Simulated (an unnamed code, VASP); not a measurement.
# InTe: VASP beside the unnamed code, part 2 of 2

Wanted: the spread between two codes on one cell, functional and k mesh. The cell is taken from a series of runs on this material, whose earlier steps may have relaxed, scaled, displaced or heated it; both programs get it as it stands.

VASP 6.6.1 and the unnamed code.

So far: Starting point; VASP: zone-centre phonons, PBE.

### 3. The unnamed code: zone-centre phonons, PBE

Level of this step: the unnamed code beside VASP: Kohn-Sham DFT, plane waves, PBE (unnamed code).

The unnamed code runs on its PAW soft_1 files.

The same cell, functional and mesh now go to the unnamed code, which takes its cutoff from its data sets.

Input file input.yaml:

```yaml
crystal:
  lattice:
    - [4.4709041289, 0.0, 0.0]
    - [-2.2354520644, 3.8719165535, 0.0]
    - [0.0, 0.0, 34.500008]
  atoms:
    - { symbol: In, position: [0.3333333333, 0.6666666667, 0.359843297] }
    - { symbol: In, position: [0.3333333333, 0.6666666667, 0.2778377145] }
    - { symbol: Te, position: [0.6666666667, 0.3333333333, 0.3985706066] }
    - { symbol: Te, position: [0.6666666667, 0.3333333333, 0.2391104049] }
  periodic: [true, true, false]
kpoints:
  mp_grid: { grid: [9, 9, 1] }
hamiltonian:
  xc: pbe
  pseudopotentials: { kind: paw, paw: { folder: soft_1 } }
scf:
  occupations: { method: fixed }
output:
  eigenvalues: true
phonons:
  method: dfpt
```

Started as:

```sh
> dft run input.yaml --threads 4 --pin off --max-ram 16384MiB --backend cpu --events-out ev --progress --plain --runs-dir out
```

Numbers of over 12 decimals in the logs are rounded to 6 here.

Output:

```text
Warning: crystal.symmetry: narrowed to the stabiliser of the run's FFT grids — unitary ops 12 → 6. A phonons.method: dfpt run fills in the rows of the dynamical matrix that it does not solve by its symmetry operations, which is exact only for operations that map its FFT grids onto themselves: filled in by any other, the frequencies could depend on the order in which like atoms are typed, or, by more than the grids' own error, on where the crystal sits among the grids' points. Excluded: 6 operations. The run can therefore solve more perturbations, solve them on more k-points, or both, and cost more. [rest of the remark cut]
Engine: dft, x86_64-unknown-linux-gnu
Pseudopotentials: kind: paw
Pseudopotential: In, paw, valence charge 13, recommended cutoff 420 eV (normal), soft_1/In.paw
Pseudopotential: Te, paw, valence charge 16, recommended cutoff 420 eV (normal), soft_1/Te.paw
Functional definition: PBE
  parameter kappa = 0.804
  parameter beta = 0.066725
  exchange = pbe_x(kappa = kappa, mu = beta*pi^2/3)
  correlation = pbe_c(beta = beta)
Crystal: 4 atoms, lattice volume = 597.229 Å³
Basis set: ecut = 420 eV, 11713 PW (Γ), exchange–correlation on 60×60×480 points (8 copies of the dense FFT grid, shifted against one another)
Bands: 35, of which v1, the nominal top of the filled ones, is band 29 counted from 1 (28 counted from 0)
Symmetry: 12 space group operations
k-points: 25 of 81 (irreducible under 2 space group operations, time reversal used)
Non-local potential: In, projectors of the file, l = 0: 2, l = 1: 2, l = 2: 2, l = 3: 1
Non-local potential: Te, projectors of the file, l = 0: 2, l = 1: 2, l = 2: 2, l = 3: 1
PAW form: soft (Blöchl's): semilocal exchange-correlation on the pseudo side does not see the compensation charge
PAW one-centre angular grid: In, 590 points (default); XC on 64 Gauss nodes
PAW one-centre angular grid: Te, 590 points (default); XC on 64 Gauss nodes
Initial density: superposition of atomic densities (neutral atoms: chi_scale 0, normalization atom)
Initial wavefunctions: pseudopotential atomic-orbital guess
Functional: x = pbe(κ = 0.804, μ = 0.219515), c = pbe(β = 0.066725)
iter 1 solved again at ethr=1.66e-3 eV; its pass at ethr=3.10e-3 eV (dr2=9.62e-1 eV) is discarded
SCF iter   1: F=—  HF=-25157.457900 eV  |F-HF|=—  |Δ(HF+E_count)|=         —  Δρ=1.00e-2  dr2=9.60e-1  ethr=1.66e-3  ⟨swp⟩=1.2  Hψ=4716  notcnv=0  defer=93
preconditioner: auto → Resta (q_TF=auto, 1.850 Å⁻¹)  ε∞=1.5  [insulator: Δε(μ)=1.086 eV  Ē_g=12.761 eV  n_scr=74 (ndim 8)  ℏωp=9.4 eV  f_vac=0.721  ε∞_Penn≈1.5  vacuum switching on, ρ_ref=1.2e-2 e/Å³]
SCF iter   2: F=—  HF=-25157.302695 eV  |F-HF|=—  |Δ(HF+E_count)|=   1.55e-1  Δρ=5.50e-3  dr2=2.87e-1  ethr=1.66e-3  ⟨swp⟩=3.7  Hψ=1489  notcnv=0  defer=100
SCF iter   3: F=—  HF=-25157.302037 eV  |F-HF|=—  |Δ(HF+E_count)|=   6.58e-4  Δρ=2.97e-3  dr2=1.84e-1  ethr=4.95e-4  ⟨swp⟩=4.2  Hψ=1866  notcnv=0  defer=100
SCF iter   4: F=—  HF=-25157.275985 eV  |F-HF|=—  |Δ(HF+E_count)|=   2.61e-2  Δρ=8.96e-4  dr2=4.18e-3  ethr=3.17e-4  ⟨swp⟩=3.0  Hψ=1081  notcnv=0  defer=100
SCF iter   5: F=—  HF=-25157.278133 eV  |F-HF|=—  |Δ(HF+E_count)|=   2.15e-3  Δρ=3.14e-4  dr2=6.43e-4  ethr=7.21e-6  ⟨swp⟩=3.6  Hψ=1980  notcnv=0  defer=100
SCF iter   6: F=—  HF=-25157.278111 eV  |F-HF|=—  |Δ(HF+E_count)|=   2.21e-5  Δρ=1.30e-4  dr2=6.51e-5  ethr=1.11e-6  ⟨swp⟩=2.3  Hψ=1456  notcnv=0  defer=100
SCF iter   7: F=—  HF=-25157.278167 eV  |F-HF|=—  |Δ(HF+E_count)|=   5.67e-5  Δρ=3.37e-5  dr2=1.20e-5  ethr=1.12e-7  ⟨swp⟩=3.0  Hψ=1722  notcnv=0  defer=100
SCF iter   8: F=—  HF=-25157.278162 eV  |F-HF|=—  |Δ(HF+E_count)|=   4.84e-6  Δρ=1.09e-5  dr2=1.10e-6  ethr=2.07e-8  ⟨swp⟩=2.2  Hψ=1483  notcnv=0  defer=100
SCF iter   9: F=—  HF=-25157.278263 eV  |F-HF|=—  |Δ(HF+E_count)|=   1.00e-4  Δρ=2.53e-6  dr2=4.44e-8  ethr=1.90e-9  ⟨swp⟩=3.3  Hψ=1795  notcnv=0  defer=98
SCF iter  10: F=—  HF=-25157.278263 eV  |F-HF|=—  |Δ(HF+E_count)|=   2.19e-9  Δρ=8.79e-7  dr2=5.63e-9  ethr=7.66e-11  ⟨swp⟩=2.9  Hψ=1669  notcnv=0  defer=98
SCF iter  11: F=-25157.278263 eV  HF=-25157.278263 eV  |F-HF|=9.46e-11  |Δ(HF+E_count)|=  2.04e-10  Δρ=1.26e-7  dr2=8.31e-11  ethr=1.00e-12  ⟨swp⟩=27.2  Hψ=9814  notcnv=0
SCF 1 converged in 11 iterations: F = -25157.278263 eV  dr2 = 8.31e-11
  greatest PAW one-centre occupation: 0.998 electrons in one spin orbital (limit 2), on the Te atom at site 3 (counted from 0), in its partial waves of l = 2
DFPT response loops at Γ: preconditioner auto → none (the input reference at scf.mixing.eps_inf says where Resta's filter doesn't serve); β = 0.50; Broyden in place of MSR1
SCF converged after 11 iterations
Free energy (F): -25157.278263 eV
Harris-Foulkes:  -25157.278263 eV  (|F-HF|=9.46e-11)
Internal energy: -25157.278263 eV  (E = F + TS)
E sigma→0 (E₀):  -25157.278263 eV
Fermi energy:    -5.346451 eV
--- Per-component energies (eV) ---
  E_band       = -1387.021191
  E_kinetic    = 777.068474
  E_local      = -111398.706855  (includes V_loc(G=0)·N_el)
  E_nonlocal   = 786.015311
  E_hartree    = 55087.535818
  E_xc         = -528.275153
  E_vxc        = -379.022182  (∫ρ·V_xc dr)
  E_paw        = -17761.545058  (= ΣΔE_a)
  E_vpaw       = -1347.448672  (= ΣTr[D̂ρ^β])
  E_aug_tail   = 0.000491  (compensation charges beyond the density's cutoff)
  E_ewald      = 47880.628710
  E_smearing   = -0.000000  (= −TS)
  E_closure    = 0.000000  (closes the sum)
  Σ components = -25157.278263   (vs F -25157.278263, Δ=0.00e0)
--- Band table (eV; the first three rows and the last of 25) ---
  k-point 0: bands = [... 25 lower, -6.0044, -5.8897, -5.8897, -5.4121, -4.3373, -3.4249, -1.8538, -1.8538, ... 2 higher]
  k-point 1: bands = [... 25 lower, -6.4449, -6.1506, -6.0168, -5.3465, -3.7899, -2.9516, -2.1189, -1.6836 (-1.6836°), ... 2 higher]
  k-point 2: bands = [... 25 lower, -6.9106, -6.4701, -6.3010, -5.4848, -3.4299, -3.0875, -1.6251, -1.3783 (-1.3783°), ... 2 higher]
  k-point 24: bands = [... 25 lower, -7.5429, -7.3178, -6.7053, -5.9834, -3.1462, -2.5950, -1.9106, -1.1091, ... 2 higher]
  ° read free of the cell's end (the report's vacuum.weakly_bound_levels)
--- Phonons (Γ-DFPT): 8 representative perturbations + reference, on 25 of 81 k-points (Σ response iterations 32) ---
  ASR residual: 1.447e-4 → 0.000e0 eV/Å²; symmetrization residual: 5.228e-5 eV/Å²
  The last average, over the group as it would stand without the narrowing to the FFT grids, took up to 7.069e-6 eV/Å² of the zone centre's force constants
  ASR residual per site (eV/Å²): 1.45e-4 1.35e-4 8.24e-5 7.84e-5
  Γ frequencies (cm⁻¹): 0.00 0.00 0.00 31.11 31.11 77.27 126.42 126.42 131.06 131.06 145.73 188.28
  non-analytic LO–TO correction: not included (Born effective charges unavailable; polar crystals: no LO–TO splitting at Γ)
```

It took 93 s on 4 threads of Intel Xeon Platinum 8488C (Sapphire Rapids), shared host; peak memory 2.3 GiB.

### 4. Side by side

Known differences besides the potentials themselves: fixed occupations in the unnamed code, narrow Gaussian smearing in VASP; the unnamed code cuts the interaction across the vacuum, VASP repeats the sheet without a dipole correction; the data sets hold 58 valence electrons in the unnamed code (on its PAW soft_1 files) and 38 in VASP; the cutoff is 420 eV in the unnamed code and 500 eV in VASP. Total energies have different zeros and are not compared.

The two programs side by side:

| quantity | unnamed code | VASP | difference |
| --- | --- | --- | --- |
| optical mode 1 to 2 (cm⁻¹) | 31.1 | 30.4 | +0.7 |
| optical mode 3 (cm⁻¹) | 77.3 | 77.2 | +0.03 % |
| optical mode 4 to 5 (cm⁻¹) | 126.4 | 126.4 | +0.00 % |
| optical mode 6 to 7 (cm⁻¹) | 131.1 | 131.0 | +0.01 % |
| optical mode 8 (cm⁻¹) | 145.7 | 145.7 | +0.02 % |
| optical mode 9 (cm⁻¹) | 188.3 | 188.5 | -0.12 % |

Modes are paired by rising frequency, not by their patterns, so a pair may set unlike modes beside each other; they are those without the splitting of longitudinal modes. Where the cell holds vacuum, a pressure given here is an average over it and none of the material.

### 5. Summary of results

```
r.m.s. difference of the optical zone-centre modes, each program's sorted by frequency (zone-centre phonons, PBE) : 0.34 cm⁻¹
```

The r.m.s. difference of the optical zone-centre modes, each program's sorted by frequency is 0.34 cm⁻¹ (zone-centre phonons, PBE). The data sets hold unlike numbers of valence electrons (58 in the unnamed code and 38 in VASP), so part of the differences may come from the potentials. Such differences can come from data sets, numerical settings and the points named under the comparisons, not from the functional's error against experiment.

[Lines on the potential files, build, host, timing and source positions are cut from VASP's logs without a mark.]

[Logs are printed without paths, hosts, clocks, repeated set-up lines and the standing remarks that a program may print on its own settings, such as how far it seeks lower states.]

[Hosts, paths, dates, database ids (printed as entryN), source tags and the programs' standing remarks are cut or masked in the printed files.]

[VASP runs that did not converge can be left out without a line of their own.]
